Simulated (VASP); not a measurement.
Calculation: PBE GGA, VASP's PBE PAW potentials (set 64) (plane waves; VASP 6.6.1).

Input for VASP

INCAR:
```
# general
SYSTEM  = C62Ge
PREC    = Normal
ENCUT   = 400
LREAL   = Auto
LASPH   = .TRUE.
ISYM    = 0

# electronic loop
EDIFF   = 1E-5
NELM    = 100
NELMIN  = 4
ALGO    = Fast
LMAXMIX = 4

# smearing
ISMEAR  = 0
SIGMA   = 0.05

# functional
GGA     = PE

# ions
IBRION  = 2
NSW     = 70
ISIF    = 2
EDIFFG  = -0.03

# output
LWAVE   = .TRUE.
LCHARG  = .FALSE.
```

File POSCAR:
```
C62Ge
1
    7.1465551589    -0.0000000000    -0.0000000000
   -0.0000000000     7.1465551589     0.0000000000
    0.0000000000     0.0000000000     7.1465551589
C Ge
62 1
Direct
  0.5000000000   0.0000000000   0.0000000000
  0.6313870000   0.1283170000   0.1294320000
  0.7444080000   0.2560060000   0.0015290000
  0.8763530000   0.3692780000   0.1228300000
  0.7522810000  -0.0008170000   0.2507220000
  0.8778560000   0.1262530000   0.3686910000
  0.0000000000   0.0000000000   0.0000000000
  0.1250000000   0.1250000000   0.1250000000
  0.2500000000   0.2500000000   0.0000000000
  0.3779350000   0.3702430000   0.1293560000
  0.4934840000   0.5004890000  -0.0046750000
  0.6223140000   0.6186230000   0.1213360000
  0.7500000000   0.7500000000   0.0000000000
  0.8750000000   0.8750000000   0.1250000000
  0.2500000000   0.0000000000   0.2500000000
  0.3750160000   0.1235710000   0.3781950000
  0.5050930000   0.2433580000   0.2470570000
  0.7540520000   0.4993990000   0.2430880000
  0.8738690000   0.6226270000   0.3764600000
  0.4975420000   0.0067460000   0.5012370000
  0.6198290000   0.1252940000   0.6230090000
  0.7432020000   0.2443430000   0.5039840000
  0.8739770000   0.3707660000   0.6267400000
  0.7500000000   0.0000000000   0.7500000000
  0.8750000000   0.1250000000   0.8750000000
  0.0000000000   0.5000000000   0.0000000000
  0.1250000000   0.6250000000   0.1250000000
  0.2500000000   0.7500000000   0.0000000000
  0.3750000000   0.8750000000   0.1250000000
  0.0000000000   0.2500000000   0.2500000000
  0.1250000000   0.3750000000   0.3750000000
  0.2532990000   0.5044180000   0.2482460000
  0.3792740000   0.6303220000   0.3762180000
  0.5021850000   0.7470620000   0.2484350000
  0.6250000000   0.8750000000   0.3750000000
  0.0000000000   0.0000000000   0.5000000000
  0.1250000000   0.1250000000   0.6250000000
  0.2461130000   0.2504430000   0.5046340000
  0.3764610000   0.3705900000   0.6233360000
  0.6286640000   0.6218750000   0.6186240000
  0.7562030000   0.7502280000   0.5033810000
  0.8750000000   0.8750000000   0.6250000000
  0.2500000000   0.0000000000   0.7500000000
  0.3750000000   0.1250000000   0.8750000000
  0.5063370000   0.2551430000   0.7458790000
  0.6250000000   0.3750000000   0.8750000000
  0.7436080000   0.4930870000   0.7501170000
  0.8750000000   0.6250000000   0.8750000000
  0.0000000000   0.7500000000   0.2500000000
  0.1250000000   0.8750000000   0.3750000000
  0.0000000000   0.5000000000   0.5000000000
  0.1250000000   0.6250000000   0.6250000000
  0.2500000000   0.7500000000   0.5000000000
  0.3750000000   0.8750000000   0.6250000000
  0.0000000000   0.2500000000   0.7500000000
  0.1250000000   0.3750000000   0.8750000000
  0.2500000000   0.5000000000   0.7500000000
  0.3750000000   0.6250000000   0.8750000000
  0.5000000000   0.7500000000   0.7500000000
  0.6250000000   0.8750000000   0.8750000000
  0.0000000000   0.7500000000   0.7500000000
  0.1250000000   0.8750000000   0.8750000000
  0.4969650000   0.5028500000   0.4965490000
```

### KPOINTS
```
Automatic mesh
0
G
1 1 1
0 0 0
```

POTCAR, in this order: C Ge (PBE.64 set). Program: vasp_gam.

**Question.** What will the output report for the largest plane-wave count and the FFT grid (NGX, NGY, NGZ)?

**Answer.** 
- largest plane-wave count = 3310
- FFT grid (NGX, NGY, NGZ) = 36 × 36 × 36

The cell is a supercell with a defect, built from C (diamond): Ge_C-vac_C. The run is not spin-polarised, so no state with unpaired spins was tried.
